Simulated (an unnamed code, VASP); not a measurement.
# Cross-check of Ga3H4N3 (armchair GaN ribbon N=3 H edges) between VASP and the unnamed code, part 2 of 2

One calculation is typed for both programs; each brings its own data sets. How far apart do they land? Of the first pair: The structure shown is the start of the unnamed-code relaxation below; VASP solves that cell, so the two are compared at the walk's first step.

VASP 6.6.1 and the unnamed code.

So far: Set-up; the unnamed code: relaxation, PBE; VASP: single point, PBE, start cell, pair 1.

## (3) VASP: single point, PBE, start cell, pair 1 (continued)

Level of this step: PBE; plane waves and PAW (Ga_d, N, H) (VASP).

Numbers of over 12 decimals in the logs are rounded to 6 here.

Parts of OUTCAR (step 3):

```text
ion  position               nearest neighbor table
   1  0.375  0.500  0.000-   9 1.53   4 1.85   6 1.85
   2  0.625  0.500  0.000-  10 1.53   5 1.85   6 1.85
   3  0.500  0.500  0.500-   6 1.85   5 1.85   4 1.85
   4  0.375  0.500  0.333-   7 1.02   1 1.85   3 1.85
   5  0.625  0.500  0.333-   8 1.02   2 1.85   3 1.85
   6  0.500  0.500  0.833-   3 1.85   2 1.85   1 1.85
   7  0.307  0.500  0.425-   4 1.02
   8  0.693  0.500  0.425-   5 1.02
   9  0.272  0.500  0.862-   1 1.53
  10  0.728  0.500  0.862-   2 1.53

  LATTYP: Found a simple orthorhombic cell.
 ALAT       =     5.5500000000
 B/A-ratio  =     1.2612612613
 C/A-ratio  =     2.3160360360

 Subroutine GETGRP returns: Found  4 space group operations
 (whereof  2 operations were pure point group operations)

The static configuration has the point symmetry C_1h.
 The point group associated with its full space group is C_2v.

 Found      8 irreducible k-points:

   k-points           NKPTS =      8   k-points in BZ     NKDIM =      8   number of bands    NBANDS=     39

   dimension x,y,z NGX =    96 NGY =   54 NGZ =   42
   dimension x,y,z NGXF=   192 NGYF=  108 NGZF=   84

   ENCUT  =  520.0 eV  38.22 Ry    6.18 a.u.  23.90 13.02 10.32*2*pi/ulx,y,z

   NELECT =      58.0000    total number of electrons

 k-points in reciprocal lattice and weights: Automatic mesh
   0.00000000  0.00000000  0.00000000       0.067
   0.00000000  0.00000000  0.06666667       0.133
   0.00000000  0.00000000  0.13333333       0.133
   0.00000000  0.00000000  0.20000000       0.133
   0.00000000  0.00000000  0.26666667       0.133
   0.00000000  0.00000000  0.33333333       0.133
   0.00000000  0.00000000  0.40000000       0.133
   0.00000000  0.00000000  0.46666667       0.133

 average (electrostatic) potential at core
       1 -72.6759       2 -72.6759       3 -72.6375       4 -71.0090       5 -71.0090
       6 -70.9101       7 -41.6568       8 -41.6568       9 -39.0313      10 -39.0313

 E-fermi :  -2.1398

 k-point     1 :       0.0000    0.0000    0.0000
  band No.  band energies     occupation
    ...
     25      -5.7635      2.00000
     26      -5.1343      2.00000
     27      -4.9533      2.00000
     28      -4.3382      2.00000
     29      -3.9500      2.00000
     30      -0.3297      0.00000
     31       0.6808      0.00000
     32       0.7244      0.00000
     33       0.7623      0.00000
     34       1.4432      0.00000
    ...

 k-point     2 :       0.0000    0.0000    0.0667
  band No.  band energies     occupation
    ...
     25      -5.7480      2.00000
     26      -5.1377      2.00000
     27      -4.9675      2.00000
     28      -4.3350      2.00000
     29      -3.9767      2.00000
     30      -0.3238      0.00000
     31       0.6658      0.00000
     32       0.7350      0.00000
     33       0.7805      0.00000
     34       1.4396      0.00000
    ...

 k-point     3 :       0.0000    0.0000    0.1333
  band No.  band energies     occupation
    ...
     25      -5.7019      2.00000
     26      -5.1558      2.00000
     27      -5.0080      2.00000
     28      -4.3261      2.00000
     29      -4.0542      2.00000
     30      -0.3017      0.00000
     31       0.6237      0.00000
     32       0.7659      0.00000
     33       0.8330      0.00000
     34       1.4199      0.00000
    ...

  Total       -0.5053567      0.3139786     -0.4358575      0.0000000      0.0000000      0.0000000
  in kB       -1.6213593      1.0073521     -1.3983820      0.0000000      0.0000000      0.0000000
  external PRESSURE =      -0.6707964 kB  Pullay stress =       0.0000000 kB

  energy-cutoff  :      520.00
  volume of cell :      499.38
      direct lattice vectors                 reciprocal lattice vectors
    12.854000000  0.000000000  0.000000000     0.077796795  0.000000000  0.000000000
     0.000000000  7.000000000  0.000000000     0.000000000  0.142857143  0.000000000
     0.000000000  0.000000000  5.550000000     0.000000000  0.000000000  0.180180180

 POSITION                                       TOTAL-FORCE (eV/Angst)
 -----------------------------------------------------------------------------------
      4.82502      3.50000      0.00000        -0.100364      0.000000      0.274397
      8.02931      3.50000      0.00000         0.100364      0.000000      0.274397
      6.42717      3.50000      2.77500         0.000000      0.000000      0.219589
      4.82502      3.50000      1.85000         0.649633      0.000000     -0.441965
      8.02931      3.50000      1.85000        -0.649633      0.000000     -0.441965
      6.42717      3.50000      4.62500         0.000000      0.000000      0.615840
      3.94167      3.50000      2.36000         0.171635      0.000000     -0.051489
      8.91266      3.50000      2.36000        -0.171635      0.000000     -0.051489
      3.50000      3.50000      4.78500        -0.373758      0.000000     -0.198658
      9.35433      3.50000      4.78500         0.373758      0.000000     -0.198658
 -----------------------------------------------------------------------------------
    total drift:                               -0.000003      0.000000      0.000542

  FREE ENERGIE OF THE ION-ELECTRON SYSTEM (eV)
  ---------------------------------------------------
  free  energy   TOTEN  =       -47.6812401499 eV

  energy  without entropy=      -47.6812401499  energy(sigma->0) =      -47.68124015

 total charge
# of ion       s       p       d       tot
------------------------------------------
    1        0.870   0.912  10.098  11.880
    2        0.870   0.912  10.098  11.880
    3        0.828   0.908  10.153  11.889
    4        1.207   2.604   0.000   3.811
    5        1.207   2.604   0.000   3.811
    6        1.218   2.517   0.000   3.735
    7        0.627   0.085   0.000   0.713
    8        0.627   0.085   0.000   0.713
    9        0.548   0.010   0.000   0.558
   10        0.548   0.010   0.000   0.558
--------------------------------------------------
tot          8.550  10.648  30.349  49.547

[... 3 further parts left out ...]
```

## (4) Side by side

Known differences besides the potentials themselves: the cutoff is 420 eV in the unnamed code and 520 eV in VASP. Total energies have different zeros and are not compared.

Forces (eV/Å; atoms numbered as in POSCAR):

```tsv
atom	unnamed code x, y, z	VASP x, y, z
Ga1	-0.093, 0.000, 0.276	-0.100, 0.000, 0.274
Ga2	0.093, 0.000, 0.276	0.100, 0.000, 0.274
Ga3	0.000, 0.000, 0.227	0.000, 0.000, 0.220
N4	0.638, 0.000, -0.435	0.650, 0.000, -0.442
N5	-0.638, 0.000, -0.435	-0.650, 0.000, -0.442
N6	0.000, 0.000, 0.617	0.000, 0.000, 0.616
H7	0.169, 0.000, -0.050	0.172, 0.000, -0.051
H8	-0.169, 0.000, -0.050	-0.172, 0.000, -0.051
H9	-0.398, 0.000, -0.213	-0.374, 0.000, -0.199
H10	0.398, 0.000, -0.213	0.374, 0.000, -0.199
```

The forces differ by 8.3 meV/Å r.m.s., which is 3.0 % of the r.m.s. force of 0.274 eV/Å (both taken over all components).

## (5) the unnamed code: relaxation, PBE

This run makes the geometry at which the two programs are then compared. The cell compared in this pair holds 503.39 Å³, against 499.38 Å³ for the pair before.

The structure compared here is the end of the unnamed-code relaxation.

This is the run of step 2 again, met here at its other cell.

## (6) VASP: single point, PBE, cell relaxed in part, pair 2

The same cell, functional, mesh and smearing now go to VASP, with its own data sets.

INCAR reads:

```
SYSTEM = Ga3H4N3
PREC = Accurate
ENCUT = 600
EDIFF = 1E-06
NELM = 120
ISMEAR = -1
SIGMA = 0.05
LREAL = .FALSE.
ALGO = Normal
GGA = PE
NBANDS = 39
LORBIT = 11
LWAVE = .FALSE.
LCHARG = .FALSE.
ISIF = 2
LASPH = .TRUE.
GGA_COMPAT = .FALSE.
EFERMI = MIDGAP
KPAR = 2
```

POSCAR reads:

```
Ga3H4N3
1.0
   12.8540000000      0.0000000000      0.0000000000
    0.0000000000      7.0000000000      0.0000000000
    0.0000000000      0.0000000000      5.5946143290
Ga N H
3 3 4
Direct
    0.3738128373      0.5000000000      0.0011221796
    0.6262129705      0.5000000000      0.0011221796
    0.5000129039      0.5000000000      0.5097315277
    0.3804410440      0.5000000000      0.3285031297
    0.6195847638      0.5000000000      0.3285031297
    0.5000129039      0.5000000000      0.8406692276
    0.3115050409      0.5000000000      0.4181224083
    0.6885207669      0.5000000000      0.4181224083
    0.2683422062      0.5000000000      0.8644392912
    0.7316836016      0.5000000000      0.8644392912
```

KPOINTS reads:

```
Automatic mesh
0
Gamma
1 1 15
0 0 0
```

Potentials, in the order of the species: Ga_d, N and H (PBE family, release 64).

Command:

```bash
$ mpirun -np 2 vasp_std
```

What it wrote:

```text
[... set-up lines as in an earlier step ...]
 entering main loop
       N       E                     dE             d eps       ncg     rms          rms(c)
DAV:   1     0.457678354188E+03    0.45768E+03   -0.26469E+04   680   0.147E+03
DAV:   2     0.404740529110E+02   -0.41720E+03   -0.40014E+03   760   0.330E+02
DAV:   3    -0.513534959352E+02   -0.91828E+02   -0.91126E+02   801   0.146E+02
DAV:   4    -0.577798120997E+02   -0.64263E+01   -0.63901E+01   913   0.446E+01
[...]
DAV:  23    -0.477909360526E+02   -0.27600E-05   -0.28361E-07   506   0.414E-03    0.562E-04
DAV:  24    -0.477909376948E+02   -0.16422E-05   -0.24895E-07   488   0.325E-03    0.187E-04
DAV:  25    -0.477909378231E+02   -0.12836E-06   -0.40017E-08   593   0.201E-03
   1 F= -.47790938E+02 E0= -.47790938E+02  d E =-.222650E-15
```

Parts of OUTCAR (step 6):

```text
  Total       -0.2626081      0.3038032     -0.2932913      0.0000000      0.0000000      0.0000000
  in kB       -0.8358189      0.9669330     -0.9334761      0.0000000      0.0000000      0.0000000
  external PRESSURE =      -0.2674540 kB  Pullay stress =       0.0000000 kB

 POSITION                                       TOTAL-FORCE (eV/Angst)
 -----------------------------------------------------------------------------------
      4.80499      3.50000      0.00628         0.001603      0.000000      0.012495
      8.04934      3.50000      0.00628        -0.001603      0.000000      0.012495
      6.42717      3.50000      2.85175         0.000000      0.000000     -0.016981
      4.89019      3.50000      1.83785         0.010514      0.000000     -0.014641
      7.96414      3.50000      1.83785        -0.010514      0.000000     -0.014641
      6.42717      3.50000      4.70322         0.000000      0.000000     -0.003812
      4.00409      3.50000      2.33923        -0.002226      0.000000      0.001543
      8.85025      3.50000      2.33923         0.002226      0.000000      0.001543
      3.44927      3.50000      4.83620         0.019774      0.000000      0.010999
      9.40506      3.50000      4.83620        -0.019774      0.000000      0.010999
 -----------------------------------------------------------------------------------
    total drift:                               -0.000001     -0.000000      0.000638

  FREE ENERGIE OF THE ION-ELECTRON SYSTEM (eV)
  ---------------------------------------------------
  free  energy   TOTEN  =       -47.7909378231 eV

  energy  without entropy=      -47.7909378231  energy(sigma->0) =      -47.79093782

[... 1 part as in an earlier step ...]

[... 2 further parts left out ...]
[key lines of the parts left out:]
E-fermi :  -2.1063
```

## (7) Differences

What differs besides the data sets and the points named for the pairs above, as far as they apply: the cutoff is 420 eV in the unnamed code and 600 eV in VASP; the unnamed code's pressure holds a Pulay correction, VASP's none. Total energies have different zeros and are not compared.

The two programs side by side:

```tsv
quantity	unnamed code	VASP	difference
pressure (GPa)	0.05	-0.03	+0.07
gap on the k mesh (eV)	3.636	3.637	-0.002
```

The largest component of a force difference here is 20 meV/Å. A gap on the mesh is an upper bound, since the band edges may lie between its points.

## (8) What came out

| Property | Result |
| --- | --- |
| r.m.s. force difference (single point, PBE, start cell, pair 1) | 3.0 % of the r.m.s. force |
| difference in gap on the k mesh (single point, PBE, cell relaxed in part, pair 2) | -0.0016 eV |
| r.m.s. force difference (single point, PBE, cell relaxed in part, pair 2) | 8.8 meV/Å |

In words: The r.m.s. force difference is 3.0 % of the r.m.s. force (single point, PBE, start cell, pair 1), at about the 3 % picked in this series as the mark of a large difference. Such differences can come from data sets, numerical settings and the points named under the comparisons, not from the functional's error against experiment.

[Lines on the potential files, build, host, timing and source positions are cut from VASP's logs without a mark.]

[Logs are printed without paths, hosts, clocks, repeated set-up lines and the standing remarks that a program may print on its own settings, such as how far it seeks lower states.]

[Hosts, paths, dates, database ids (printed as entryN), source tags and the programs' standing remarks are cut or masked in the printed files.]

[VASP runs that did not converge can be left out without a line of their own.]
